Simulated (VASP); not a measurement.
# GdPd3 with r2SCAN + rVV10 + U: from relaxation to properties, part 13 of 23

Aim: relax GdPd3 with r2SCAN + rVV10 + U, compute its properties on that cell and hold them against experiment. The start is a cell from a database of measured crystal structures.

VASP 6.6.1, plane waves and PAW; the level of theory is named at each step.

Still holding for the runs below: The magnetic order is the lowest of the few collinear ones that converged above; longer or canted patterns were not tried. The cell is doubled for it, so bands and modes from the zone boundary of the chemical cell fold onto Γ and the labels are those of the larger cell.

So far. Step 7 (Relaxing cell and atoms (r2SCAN + rVV10 + U)): It ends with forces that vanish by symmetry and a pressure of -0.03 GPa. Step 8 (Second relaxation): It ends with forces that vanish by symmetry and a pressure of 0.05 GPa. The volume moved by under 0.01 %: the run met its threshold at the first step.

The database entry behind the starting cell differs from later determinations by our own check (about 0.3 % short), so it need not match the best structure at ambient conditions.

## (9) Single point with fields (r2SCAN + rVV10 + U)

Level of this step: r2SCAN with rVV10, DFT+U (Gd f 5 eV), spin-polarised from an antiferromagnetic start; plane waves and PAW (Gd, Pd) (VASP).

The relaxed cell gets a fresh self-consistent run, on a basis set for its own volume, to fix the density and to check the remaining stress.

The input, INCAR:

```
SYSTEM = GdPd3
PREC = Accurate
ENCUT = 450
EDIFF = 1E-06
NELM = 150
ISMEAR = 1
SIGMA = 0.2
LREAL = .FALSE.
ALGO = Normal
METAGGA = R2SCAN
LUSE_VDW = .TRUE.
IVDW_NL = 2
BPARAM = 11.95
CPARAM = 0.0093
LASPH = .TRUE.
NBANDS = 63
ISPIN = 2
MAGMOM = 6.86 -6.86 0 0 0 0 0 0
LDAU = .TRUE.
LDAUTYPE = 2
LDAUL = 3 -1
LDAUU = 5 0
LDAUJ = 0 0
LDAUPRINT = 1
LMAXMIX = 6
AMIX = 0.2
BMIX = 1E-04
AMIX_MAG = 0.8
BMIX_MAG = 1E-04
LORBIT = 11
LWAVE = .FALSE.
LCHARG = .TRUE.
ISIF = 2
LELF = .TRUE.
LVHAR = .TRUE.
```

The input, POSCAR:

```
GdPd3
1.0
    8.2083815630      0.0000000000      0.0000000000
    4.1041907815      4.1041907815      0.0000000000
    4.1041907815      0.0000000000      4.1041907815
Gd Pd
2 6
Direct
    0.0000000000      0.0000000000      0.0000000000
    0.5000000000      0.0000000000      0.0000000000
    0.5000000000      0.5000000000      0.5000000000
    0.0000000000      0.5000000000      0.5000000000
    0.0000000000      0.0000000000      0.5000000000
    0.5000000000      0.0000000000      0.5000000000
    0.0000000000      0.5000000000      0.0000000000
    0.5000000000      0.5000000000      0.0000000000
```

The input, KPOINTS:

```
Automatic mesh
0
Gamma
7 7 7
0 0 0
```

Potentials, in the order of the species: Gd and Pd (PBE family, release 64).

Command:

```
> mpirun -np 8 vasp_std
```

Output:

```text
[banner, memory and clock lines left out]
running    8 mpi-ranks, on    1 nodes
 distrk:  each k-point on    8 cores,    1 groups
 distr:  one band on    1 cores,    8 groups

 POSCAR found type information on POSCAR GdPd
 POSCAR found :  2 types and       8 ions
 [... a notice as in an earlier step ...]

 [... a notice as in an earlier step ...]

 [... a notice as in an earlier step ...]

 LDA part: xc-table for (None), standard interpolation
|                                                                             |
|           W    W    AA    RRRRR   N    N  II  N    N   GGGG   !!!           |
|           W    W   A  A   R    R  NN   N  II  NN   N  G    G  !!!           |
|           W    W  A    A  R    R  N N  N  II  N N  N  G       !!!           |
|           W WW W  AAAAAA  RRRRR   N  N N  II  N  N N  G  GGG   !            |
|           WW  WW  A    A  R   R   N   NN  II  N   NN  G    G                |
|           W    W  A    A  R    R  N    N  II  N    N   GGGG   !!!           |
|                                                                             |
|     The number of bands has been changed from the values supplied in        |
|     The orbitals not found in the WAVECAR file will be initialized with     |
|     random numbers, which is usually adequate. For correlated               |
|     calculations, however, you should redo the groundstate calculation.     |
|     I found NBANDS = 63. Now, NBANDS = 64.                                  |
|                                                                             |

 POSCAR, INCAR and KPOINTS ok, starting setup
 FFT: planning ... GRIDC
 FFT: planning ... GRID_SOFT
 FFT: planning ... GRID
 WAVECAR not read
 entering main loop
       N       E                     dE             d eps       ncg     rms          rms(c)
Total rVV10 correction in eV:      2.6815386   121.6071383
DAV:   1     0.607264073126E+03    0.60726E+03   -0.35354E+04  8528   0.663E+03
DAV:   2    -0.942252793815E+02   -0.70149E+03   -0.63058E+03  9528   0.906E+02
DAV:   3    -0.225751401021E+03   -0.13153E+03   -0.12235E+03  8552   0.240E+02
DAV:   4    -0.241097640905E+03   -0.15346E+02   -0.15163E+02 10168   0.706E+01
DAV:   5    -0.243791735777E+03   -0.26941E+01   -0.26849E+01  9920   0.245E+01    0.862E+01
Total rVV10 correction in eV:      2.5998024   121.6071382
DAV:   6    -0.221652648075E+03    0.22139E+02   -0.43280E+01  7920   0.291E+02    0.791E+01
Total rVV10 correction in eV:      2.5979094   121.6071382
DAV:   7    -0.223281697365E+03   -0.16290E+01   -0.93286E+00 10104   0.479E+01    0.628E+01
Total rVV10 correction in eV:      2.6031305   121.6073521
DAV:   8    -0.223536207106E+03   -0.25451E+00   -0.28681E+00  9312   0.365E+01    0.443E+01
Total rVV10 correction in eV:      2.5909486   121.6078959
DAV:   9    -0.223512183900E+03    0.24023E-01   -0.11501E+00  9496   0.533E+00    0.312E+01
Total rVV10 correction in eV:      2.5791772   121.6071382
DAV:  10    -0.223506171377E+03    0.60125E-02   -0.44721E-01  9232   0.899E+00    0.160E+01
Total rVV10 correction in eV:      2.5756875   121.6071382
DAV:  11    -0.223533483407E+03   -0.27312E-01   -0.98216E-02  9912   0.267E+00    0.167E+01
Total rVV10 correction in eV:      2.5799373   121.6071382
DAV:  12    -0.223542592919E+03   -0.91095E-02   -0.37065E-02  8984   0.132E+00    0.929E+00
Total rVV10 correction in eV:      2.5801184   121.6071382
DAV:  13    -0.223543814564E+03   -0.12216E-02   -0.52274E-03 10056   0.647E-01    0.822E+00
Total rVV10 correction in eV:      2.5801567   121.6071382
DAV:  14    -0.223543597721E+03    0.21684E-03   -0.93726E-04  9064   0.410E-01    0.616E+00
Total rVV10 correction in eV:      2.5791758   121.6071382
DAV:  15    -0.223542966900E+03    0.63082E-03   -0.29622E-03  9504   0.128E+00    0.177E+00
Total rVV10 correction in eV:      2.5787865   121.6071382
DAV:  16    -0.223543191998E+03   -0.22510E-03   -0.14838E-03  9952   0.335E-01    0.977E-01
Total rVV10 correction in eV:      2.5788206   121.6071382
DAV:  17    -0.223543200591E+03   -0.85925E-05   -0.32912E-04  9808   0.121E-01    0.359E-01
Total rVV10 correction in eV:      2.5787074   121.6071382
DAV:  18    -0.223543185527E+03    0.15064E-04   -0.16892E-05  8192   0.917E-02    0.174E-01
Total rVV10 correction in eV:      2.5786538   121.6071382
DAV:  19    -0.223543178533E+03    0.69938E-05   -0.29522E-05  9624   0.570E-02    0.771E-02
Total rVV10 correction in eV:      2.5786182   121.6071382
DAV:  20    -0.223543177652E+03    0.88073E-06   -0.13203E-05  8432   0.167E-02    0.551E-02
Total rVV10 correction in eV:      2.5786291   121.6071382
DAV:  21    -0.223543177131E+03    0.52189E-06   -0.33746E-06  4392   0.183E-02
Total rVV10 correction in eV:      2.5786244   121.6071382
Total rVV10 correction in eV:      2.5786270   121.6071382
   1 F= -.22354318E+03 E0= -.22354628E+03  d E =0.931308E-02  mag=    -0.0000
```

It took 2.9 min on 8 MPI ranks of Intel Xeon 6975P-C (Granite Rapids), shared host; peak memory 2.1 GiB; 23 min of CPU time.

Parts of OUTCAR (step 9):

```text
   k-points           NKPTS =     20   k-points in BZ     NKDIM =     20   number of bands    NBANDS=     64

   NELECT =      96.0000    total number of electrons

atom =   1  type =  1  l = 3

 onsite density matrix

spin component  1

  0.9918  0.0000 -0.0001  0.0000 -0.0000 -0.0000 -0.0000
  0.0000  0.9926  0.0000  0.0000  0.0000  0.0000 -0.0000
 -0.0001  0.0000  0.9918 -0.0000  0.0000 -0.0000 -0.0000
  0.0000  0.0000 -0.0000  0.9917  0.0000  0.0000 -0.0000
 -0.0000  0.0000  0.0000  0.0000  0.9918  0.0000  0.0001
 -0.0000  0.0000 -0.0000  0.0000  0.0000  0.9919  0.0000
 -0.0000 -0.0000 -0.0000 -0.0000  0.0001  0.0000  0.9918

spin component  2

  0.0053  0.0000 -0.0013 -0.0000  0.0000  0.0000  0.0000
  0.0000  0.0057 -0.0000  0.0000 -0.0000 -0.0000  0.0000
 -0.0013 -0.0000  0.0060  0.0000 -0.0000  0.0000  0.0000
 -0.0000  0.0000  0.0000  0.0043 -0.0000  0.0000  0.0000
  0.0000 -0.0000 -0.0000 -0.0000  0.0060  0.0000  0.0013
  0.0000 -0.0000  0.0000  0.0000  0.0000  0.0071 -0.0000
  0.0000  0.0000  0.0000  0.0000  0.0013 -0.0000  0.0053

 occupancies and eigenvectors

  o =  0.0043  v =  0.0000  0.0000  0.0000  0.0000  0.0000  0.0000  0.0000  0.0092  0.0000  0.0071  0.9999  0.0012 -0.0000 -0.0016      0.0000  0.0000  0.0000  0.0000  0.0000  0.0000  0.0000  0.0000  0.0000  0.0000  0.0000  0.0000  0.0000  0.0000
  o =  0.0043  v =  0.0000  0.0000  0.0000  0.0000  0.0000  0.0000  0.0000  0.7905  0.0000  0.6123 -0.0117  0.0001  0.0000 -0.0001      0.0000  0.0000  0.0000  0.0000  0.0000  0.0000  0.0000  0.0000  0.0000  0.0000  0.0000  0.0000  0.0000  0.0000
  o =  0.0043  v =  0.0000  0.0000  0.0000  0.0000  0.0000  0.0000  0.0000  0.0002 -0.0000  0.0001  0.0020 -0.6124 -0.0000  0.7906      0.0000  0.0000  0.0000  0.0000  0.0000  0.0000  0.0000  0.0000  0.0000  0.0000  0.0000  0.0000  0.0000  0.0000
  o =  0.0057  v =  0.0000  0.0000  0.0000  0.0000  0.0000  0.0000  0.0000 -0.0000  1.0000  0.0000 -0.0000 -0.0000  0.0000  0.0000      0.0000  0.0000  0.0000  0.0000  0.0000  0.0000  0.0000  0.0000  0.0000  0.0000  0.0000  0.0000  0.0000  0.0000
  o =  0.0071  v =  0.0000  0.0000  0.0000  0.0000  0.0000  0.0000  0.0000  0.0000 -0.0000 -0.0000 -0.0000 -0.0001 -1.0000 -0.0001      0.0000  0.0000  0.0000  0.0000  0.0000  0.0000  0.0000  0.0000  0.0000  0.0000  0.0000  0.0000  0.0000  0.0000
  o =  0.0071  v =  0.0000  0.0000  0.0000  0.0000  0.0000  0.0000  0.0000  0.6124  0.0000 -0.7906 -0.0000  0.0000  0.0000  0.0000      0.0000  0.0000  0.0000  0.0000  0.0000  0.0000  0.0000  0.0000  0.0000  0.0000  0.0000  0.0000  0.0000  0.0000
  o =  0.0071  v =  0.0000  0.0000  0.0000  0.0000  0.0000  0.0000  0.0000 -0.0000  0.0000  0.0000  0.0000  0.7906 -0.0001  0.6124      0.0000  0.0000  0.0000  0.0000  0.0000  0.0000  0.0000  0.0000  0.0000  0.0000  0.0000  0.0000  0.0000  0.0000
  o =  0.9917  v =  0.0000 -0.0000 -0.0000 -1.0000 -0.0004  0.0000  0.0005  0.0000  0.0000  0.0000  0.0000  0.0000  0.0000  0.0000      0.0000  0.0000  0.0000  0.0000  0.0000  0.0000  0.0000  0.0000  0.0000  0.0000  0.0000  0.0000  0.0000  0.0000
  o =  0.9917  v =  0.0000 -0.0000  0.0000  0.0006 -0.6124 -0.0000  0.7906  0.0000  0.0000  0.0000  0.0000  0.0000  0.0000  0.0000      0.0000  0.0000  0.0000  0.0000  0.0000  0.0000  0.0000  0.0000  0.0000  0.0000  0.0000  0.0000  0.0000  0.0000
  o =  0.9917  v = -0.7906  0.0000 -0.6124  0.0000 -0.0000 -0.0000 -0.0000  0.0000  0.0000  0.0000  0.0000  0.0000  0.0000  0.0000      0.0000  0.0000  0.0000  0.0000  0.0000  0.0000  0.0000  0.0000  0.0000  0.0000  0.0000  0.0000  0.0000  0.0000
  o =  0.9919  v =  0.0000 -0.0000  0.0000  0.0000 -0.7906 -0.0016 -0.6124  0.0000  0.0000  0.0000  0.0000  0.0000  0.0000  0.0000      0.0000  0.0000  0.0000  0.0000  0.0000  0.0000  0.0000  0.0000  0.0000  0.0000  0.0000  0.0000  0.0000  0.0000
[...]
o =  0.9917  v =  0.0000  0.0000  0.0000  0.0000  0.0000  0.0000  0.0000  0.0000 -0.0000 -0.0000 -1.0000 -0.0034 -0.0000  0.0044      0.0000  0.0000  0.0000  0.0000  0.0000  0.0000  0.0000  0.0000  0.0000  0.0000  0.0000  0.0000  0.0000  0.0000
  o =  0.9917  v =  0.0000  0.0000  0.0000  0.0000  0.0000  0.0000  0.0000  0.0000 -0.0000 -0.0000  0.0056 -0.6124  0.0000  0.7906      0.0000  0.0000  0.0000  0.0000  0.0000  0.0000  0.0000  0.0000  0.0000  0.0000  0.0000  0.0000  0.0000  0.0000
  o =  0.9917  v =  0.0000  0.0000  0.0000  0.0000  0.0000  0.0000  0.0000 -0.7906 -0.0000 -0.6124  0.0000  0.0000 -0.0000 -0.0000      0.0000  0.0000  0.0000  0.0000  0.0000  0.0000  0.0000  0.0000  0.0000  0.0000  0.0000  0.0000  0.0000  0.0000
  o =  0.9919  v =  0.0000  0.0000  0.0000  0.0000  0.0000  0.0000  0.0000  0.0000 -0.0000 -0.0000  0.0000 -0.7899  0.0402 -0.6119      0.0000  0.0000  0.0000  0.0000  0.0000  0.0000  0.0000  0.0000  0.0000  0.0000  0.0000  0.0000  0.0000  0.0000
  o =  0.9919  v =  0.0000  0.0000  0.0000  0.0000  0.0000  0.0000  0.0000  0.0000 -0.0000 -0.0000 -0.0000  0.0318  0.9992  0.0246      0.0000  0.0000  0.0000  0.0000  0.0000  0.0000  0.0000  0.0000  0.0000  0.0000  0.0000  0.0000  0.0000  0.0000
  o =  0.9919  v =  0.0000  0.0000  0.0000  0.0000  0.0000  0.0000  0.0000  0.6124 -0.0000 -0.7906  0.0000  0.0000 -0.0000 -0.0000      0.0000  0.0000  0.0000  0.0000  0.0000  0.0000  0.0000  0.0000  0.0000  0.0000  0.0000  0.0000  0.0000  0.0000
  o =  0.9926  v =  0.0000  0.0000  0.0000  0.0000  0.0000  0.0000  0.0000  0.0000  1.0000 -0.0000 -0.0000 -0.0000  0.0000  0.0000      0.0000  0.0000  0.0000  0.0000  0.0000  0.0000  0.0000  0.0000  0.0000  0.0000  0.0000  0.0000  0.0000  0.0000

 E-fermi :   7.5247

 spin component 1
 k-point     1 :       0.0000    0.0000    0.0000
  band No.  band energies     occupation
    ...
     42       7.1223      1.00769
     43       7.1223      1.00769
     44       7.4606      0.75634
     45       7.4606      0.75634
     46       7.4606      0.75632
     47       8.4356     -0.00000
     48       9.8643     -0.00000
     49       9.8643     -0.00000
     50       9.8643     -0.00000
     51      10.3606     -0.00000
    ...

 k-point     2 :       0.1429    0.0000    0.0000
  band No.  band energies     occupation
    ...
     42       6.8587      1.00001
     43       7.1299      1.00869
     44       7.1912      1.02000
     45       7.1912      1.02000
     46       7.3943      0.94191
     47       7.6548      0.05851
     48       9.3829     -0.00000
     49       9.8578     -0.00000
     50       9.8579     -0.00000
     51      10.3917     -0.00000
    ...

  Total        0.0432626      0.0432626      0.0432626      0.0000000     -0.0000000      0.0000000
  in kB        0.5013151      0.5013151      0.5013151      0.0000000     -0.0000000      0.0000000
  external PRESSURE =       0.5013151 kB  Pullay stress =       0.0000000 kB

 POSITION                                       TOTAL-FORCE (eV/Angst)
 -----------------------------------------------------------------------------------
      0.00000      0.00000      0.00000         0.000000      0.000000     -0.000000
      4.10419      0.00000      0.00000         0.000000      0.000000     -0.000000
      8.20838      2.05210      2.05210         0.000000     -0.000000      0.000000
      4.10419      2.05210      2.05210         0.000000      0.000000      0.000000
      2.05210      0.00000      2.05210        -0.000000      0.000000      0.000000
      6.15629      0.00000      2.05210         0.000000      0.000000     -0.000000
      2.05210      2.05210      0.00000        -0.000000      0.000000     -0.000000
      6.15629      2.05210      0.00000        -0.000000     -0.000000     -0.000000
 -----------------------------------------------------------------------------------
    total drift:                               -0.000000     -0.000000     -0.000000

  FREE ENERGIE OF THE ION-ELECTRON SYSTEM (eV)
  ---------------------------------------------------
  free  energy   TOTEN  =      -223.5431771306 eV

  energy  without entropy=     -223.5524902073  energy(sigma->0) =     -223.54628149

 magnetization (x)
# of ion       s       p       d       f       tot
--------------------------------------------------
    1        0.001  -0.126   0.083   6.899   6.857
    2       -0.001   0.126  -0.083  -6.899  -6.857
    3        0.000   0.000   0.000   0.000   0.000
    4        0.000   0.000   0.000   0.000   0.000
    5        0.000   0.000   0.000   0.000   0.000
    6        0.000   0.000   0.000   0.000   0.000
    7        0.000   0.000   0.000   0.000   0.000
    8        0.000   0.000   0.000   0.000   0.000
--------------------------------------------------
tot          0.000   0.000  -0.000   0.000  -0.000

[... 9 parts as in an earlier step ...]

[... 7 further parts left out ...]
```

With spin, VASP writes an ELF for each channel.

Numbers from this step:

```yaml
scf_cycles: 21
bands: 64
pressure: 0.05013 GPa
```

Valence electrons inside each PAW sphere by angular momentum. Sphere charges, by row:

```tsv
atom	s (e)	p (e)	d (e)	f (e)	tot (e)
Gd1	2.072	5.64	0.583	6.976	15.27
Gd2	2.072	5.64	0.583	6.976	15.27
Pd3	0.534	0.373	8.614	0	9.521
Pd4	0.534	0.373	8.614	0	9.521
Pd5	0.534	0.373	8.614	0	9.521
Pd6	0.534	0.373	8.614	0	9.521
Pd7	0.534	0.373	8.614	0	9.521
Pd8	0.534	0.373	8.614	0	9.521
```

Spin density in the ac plane at fractional y = 0.000, with atoms of Gd and Pd within 0.2 Å of it.

Values in units of 1e0 e/Å³, 9 rows by 16 columns, each cell a mean:
```
 7.9  4.4  0.2  0.0  0.0  0.0 -0.1 -2.0 -7.9 -4.4 -0.2  0.0  0.0  0.0  0.1  2.0
 0.4  0.9  0.2  0.0  0.0  0.0  0.0  0.0 -0.4 -0.9 -0.2  0.0  0.0  0.0  0.0  0.0
 0.0  0.0  0.0  0.0  0.0  0.0  0.0  0.0  0.0  0.0  0.0  0.0  0.0  0.0  0.0  0.0
 0.0  0.0  0.0  0.0  0.0  0.0  0.0  0.0  0.0  0.0  0.0  0.0  0.0  0.0  0.0  0.0
 0.0  0.0  0.0  0.0  0.0  0.0  0.0  0.0  0.0  0.0  0.0  0.0  0.0  0.0  0.0  0.0
 0.0  0.0  0.0  0.0  0.0  0.0  0.0  0.0  0.0  0.0  0.0  0.0  0.0  0.0  0.0  0.0
 0.0  0.0  0.0  0.0  0.0  0.0 -0.1  0.0  0.0  0.0  0.0  0.0  0.0  0.0  0.1  0.0
 0.4  0.0  0.0  0.0  0.0 -0.1 -1.4 -2.2 -0.4  0.0  0.0  0.0  0.0  0.1  1.4  2.2
 7.6  1.0  0.0  0.0  0.0  0.0 -1.5 -8.8 -7.6 -1.0  0.0  0.0  0.0  0.0  1.5  8.8
```
Columns run along a (8.2 Å), rows up along c (5.8 Å). Atoms in or near the plane, at fractional coordinates: Gd at (0.00, 0.00), Gd at (0.50, 0.00), Pd at (0.00, 0.50), Pd at (0.50, 0.50).

Valence density in the ac plane at fractional y = 0.000, with atoms of Gd and Pd within 0.2 Å of it. It is the smooth field of the valence electrons, not physical close to the nuclei.

Values in e/Å³, 9 rows by 16 columns, each cell a mean:
```
 9  7  1  0  0  0  0  4  9  7  1  0  0  0  0  4
 1  3  1  0  0  0  0  0  1  3  1  0  0  0  0  0
 0  0  0  0  0  1  1  1  0  0  0  0  0  1  1  1
 2  1  0  0  0  1  2  4  2  1  0  0  0  1  2  4
 5  2  0  0  0  0  1  4  5  2  0  0  0  0  1  4
 2  3  1  0  0  0  0  1  2  3  1  0  0  0  0  1
 0  1  1  0  0  0  1  0  0  1  1  0  0  0  1  0
 1  0  0  0  0  1  3  4  1  0  0  0  0  1  3  4
 9  2  0  0  0  0  3 10  9  2  0  0  0  0  3 10
```
Columns run along a (8.2 Å), rows up along c (5.8 Å). Atoms in or near the plane, at fractional coordinates: Gd at (0.00, 0.00), Gd at (0.50, 0.00), Pd at (0.00, 0.50), Pd at (0.50, 0.50).

Electrostatic potential energy in the ac plane at fractional y = 0.000, with atoms of Gd and Pd within 0.2 Å of it. With pseudopotentials it is smooth inside the atoms' cores, unlike the true potential.

Values in eV, 9 rows by 16 columns, each cell a mean:
```
-15 -14 -12  -2   2   1  -7 -13 -15 -14 -12  -2   2   1  -7 -13
-11 -13 -13  -6   0   1  -1  -5 -11 -13 -13  -6   0   1  -1  -5
 -4  -4  -6  -4  -2 -10 -23 -16  -4  -4  -6  -4  -2 -10 -23 -16
-40  -9   1   1   1  -8 -44 -59 -40  -9   1   1   1  -8 -44 -59
-63 -45  -7   2   2   1 -19 -55 -63 -45  -7   2   2   1 -19 -55
-43 -50 -24  -1   0   0  -1 -14 -43 -50 -24  -1   0   0  -1 -14
 -4 -11 -10  -2  -3  -8  -9  -6  -4 -11 -10  -2  -3  -8  -9  -6
-10  -3   1   1  -2 -11 -14 -14 -10  -3   1   1  -2 -11 -14 -14
-15 -12  -4   2   1  -6 -14 -15 -15 -12  -4   2   1  -6 -14 -15
```
Columns run along a (8.2 Å; values clipped at the 3rd and 97th percentile), rows up along c (5.8 Å). Atoms in or near the plane, at fractional coordinates: Gd at (0.00, 0.00), Gd at (0.50, 0.00), Pd at (0.00, 0.50), Pd at (0.50, 0.50).

In this run the pressure is 0.05 GPa, small enough to go on.

(Continued in part 14 of 23.)

[Lines on the potential files, build, host, timing and source positions are cut from VASP's logs without a mark.]

[Logs are printed without paths, hosts, clocks, repeated set-up lines and the standing remarks that a program may print on its own settings, such as how far it seeks lower states.]

[Hosts, paths, dates, database ids (printed as entryN), source tags and the programs' standing remarks are cut or masked in the printed files.]

[A measured line is paired with the nearest computed mode of its activity, which favours agreement.]

[In band tables of VASP the shares of atoms and orbitals are scaled to a sum of 1 inside the atoms' spheres.]
